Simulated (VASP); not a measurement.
```
Cu2Te
1.0
    3.94328     0.00000     0.00000
   -1.97164     3.41498     0.00000
    0.00000     0.00000     3.78441
Te Cu
1 2
Direct
  0.00000   0.00000   0.00000
  0.33333   0.66667   0.38014
  0.66667   0.33333   0.61986
```

Method: PBEsol GGA, VASP's PBE PAW potentials (set 64) (plane waves; VASP). Settings: 400 eV cut-off, 10×10×9 Γ-centred mesh, tetrahedra with Blöchl corrections, potentials Te Cu.

Unless said otherwise, spin-orbit coupling is left out, though it shifts the bands of the heavy elements here.

Problem. Tabulate the total density of states (states/eV per cell) against energy (eV; zero at the valence-band maximum or, without a gap, the Fermi level).

Solution. 
(E (eV), DOS (states/eV)): (-9.99, 0.00); (-9.39, 0.00); (-8.91, 0.00); (-8.31, 0.00); (-7.71, 0.00); (-7.23, 0.16); (-6.63, 1.07); (-6.04, 1.76); (-5.56, 0.67); (-4.96, 1.51); (-4.36, 2.78); (-3.88, 2.49); (-3.28, 10.3); (-2.68, 12.1); (-2.20, 12.3); (-1.60, 1.83); (-1.01, 2.02); (-0.53, 1.54); (0.07, 1.38); (0.67, 0.57); (1.15, 0.78); (1.75, 0.92); (2.35, 1.30); (2.83, 1.33); (3.42, 1.45)
Within 2 eV below the Fermi level the largest weight inside VASP's projection spheres is Cu d, then Te p.

The structure was generated: Cu2Te was put into the CdI2 type (P-3m1), which need not be its known phase. It was relaxed first, which changed the volume by -32 % and closed the gap between the layers, so that the cell is no longer a layered crystal.
